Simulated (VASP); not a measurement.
Given:

```
Ni3Si
1.0
    3.50357     0.00000     0.00000
    0.00000     3.50357     0.00000
    0.00000     0.00000     3.50357
Si Ni
1 3
Cartesian
  0.00000   0.00000   0.00000
  0.00000   1.75178   1.75178
  1.75178   0.00000   1.75178
  1.75178   1.75178  -0.02500
```

All values below come from PBE GGA, VASP's PBE PAW potentials (set 64) (plane waves; VASP). Run with 480 eV cut-off, 8×8×8 Γ-centred mesh, first-order Methfessel-Paxton smearing of 0.10 eV, potentials Si Ni.

Q: Give the force on each atom (eV/Å).

A: 
```tsv
atom	Fx	Fy	Fz
Si1	0.000	0.000	0.012
Ni2	0.000	0.000	-0.163
Ni3	0.000	0.000	-0.163
Ni4	0.000	0.000	0.314
```

Q: Give the stress tensor in GPa (positive for a compressed cell).

A: 
```
0.51  0.00  0.00
0.00  0.51  0.00
0.00  0.00  0.51
```
The pressure is its mean diagonal, 0.51 GPa.

The compound is Ni3Si in the L1_2 structure. This cell was strained or had an atom moved on purpose. The run is not spin-polarised, so no magnetic state was tried.
